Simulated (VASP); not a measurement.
Level of theory: PBE GGA, VASP's PBE PAW potentials (set 64) (plane waves; VASP 6.6.1).

A VASP calculation is set up with these files.

File KPOINTS:
```
K-points
0
Gamma
  6 6 6
0 0 0
```

**INCAR**
```
! general
SYSTEM   =  CdF2
PREC     =  Accurate
ENCUT    =  600   ! plane-wave cut-off (eV)
LREAL    =  .FALSE.   ! projection in real space or not
LASPH    =  .TRUE.

! electronic loop
EDIFF    =  1E-7
NELM     =  100
ALGO     =  Normal
LMAXMIX  =  4

! smearing
ISMEAR   =  0   ! Gaussian
SIGMA    =  0.05

! functional
GGA      =  PE   ! PBE

! ions
IBRION   =  2   ! conjugate gradients
NSW      =  40
ISIF     =  3
EDIFFG   =  -0.01   ! ionic stop
PSTRESS  =  300   ! kbar

! output
LWAVE    =  .FALSE.
LCHARG   =  .FALSE.
```

### POSCAR
```
CdF2
1
   -0.0000000000     2.5704702190     2.5704702190
    2.5704702190     0.0000000000     2.5704702190
    2.5704702190     2.5704702190    -0.0000000000
Cd F
1 2
Direct
  0.0000000000   0.0000000000   0.0000000000
  0.2500000000   0.2500000000   0.2500000000
  0.7500000000   0.7500000000   0.7500000000
```

POTCAR, in this order: Cd F (PBE.64 set). Program: vasp_std.

Output of the run:

OSZICAR:
```
       N       E                     dE             d eps       ncg     rms          rms(c)
DAV:   1     0.220765323540E+03    0.22077E+03   -0.17467E+04   552   0.177E+03
DAV:   2    -0.286224889060E+01   -0.22363E+03   -0.21641E+03   614   0.411E+02
DAV:   3    -0.118432048098E+02   -0.89810E+01   -0.89541E+01   588   0.928E+01
DAV:   4    -0.118893584706E+02   -0.46154E-01   -0.46148E-01   613   0.639E+00
DAV:   5    -0.118895111777E+02   -0.15271E-03   -0.15271E-03   619   0.322E-01    0.136E+01
DAV:   6    -0.102867157873E+02    0.16028E+01   -0.47072E+00   700   0.391E+01    0.998E+00
DAV:   7    -0.103211113896E+02   -0.34396E-01   -0.75364E-01   548   0.957E+00    0.579E+00
DAV:   8    -0.103199878630E+02    0.11235E-02   -0.99133E-02   556   0.398E+00    0.551E-01
DAV:   9    -0.103142807917E+02    0.57071E-02   -0.27467E-02   686   0.268E+00    0.851E-02
DAV:  10    -0.103148503606E+02   -0.56957E-03   -0.23467E-03   544   0.515E-01    0.936E-02
DAV:  11    -0.103149283893E+02   -0.78029E-04   -0.97562E-05   577   0.100E-01    0.212E-02
DAV:  12    -0.103149322838E+02   -0.38945E-05   -0.89357E-06   560   0.545E-02    0.895E-03
DAV:  13    -0.103149341309E+02   -0.18471E-05   -0.52800E-06   558   0.220E-02    0.623E-03
DAV:  14    -0.103149339924E+02    0.13843E-06   -0.65496E-07   565   0.126E-02    0.177E-03
DAV:  15    -0.103149340310E+02   -0.38607E-07   -0.43180E-08   416   0.335E-03
   1 F= -.39546224E+01 E0= -.39546224E+01  d E =-.395462E+01
```

OUTCAR:
```
------------------------ aborting loop because EDIFF is reached ----------------------------------------
  FORCE on cell =-STRESS in cart. coord.  units (eV):
  Direction    XX          YY          ZZ          XY          YZ          ZX
  --------------------------------------------------------------------------------------
  Total        6.3737099      6.3737099      6.3737099     -0.0000000     -0.0000000     -0.0000000
  in kB      300.6319592    300.6319592    300.6319592     -0.0000000     -0.0000000     -0.0000000
  external PRESSURE =       0.6319592 kB  Pullay stress =     300.0000000 kB
  volume of cell :       33.97
      direct lattice vectors                 reciprocal lattice vectors
     0.000000000  2.570470219  2.570470219    -0.194516939  0.194516939  0.194516939
     2.570470219  0.000000000  2.570470219     0.194516939 -0.194516939  0.194516939
     2.570470219  2.570470219  0.000000000     0.194516939  0.194516939 -0.194516939
 POSITION                                       TOTAL-FORCE (eV/Angst)
 -----------------------------------------------------------------------------------
      0.00000      0.00000      0.00000         0.000000     -0.000000      0.000000
      1.28524      1.28524      1.28524         0.000000      0.000000      0.000000
      3.85571      3.85571      3.85571        -0.000000     -0.000000     -0.000000
 -----------------------------------------------------------------------------------
    total drift:                                0.000000     -0.000000      0.000000
  FREE ENERGIE OF THE ION-ELECTRON SYSTEM (eV)
  ---------------------------------------------------
  free  energy   TOTEN  =       -10.3149340310 eV

  energy  without entropy=      -10.3149340310  energy(sigma->0) =      -10.31493403
  enthalpy is  TOTEN    =        -3.9546223595 eV   P V=        6.3603116716

 reached required accuracy - stopping structural energy minimisation
```
(Selected blocks of OUTCAR.)

The compound is CdF2 in the fluorite structure. It was relaxed first under an external pressure of 30 GPa. Symmetry holds the fluorite structure in this run, and the denser cotunnite structure, which is expected under such pressure, was not tried.
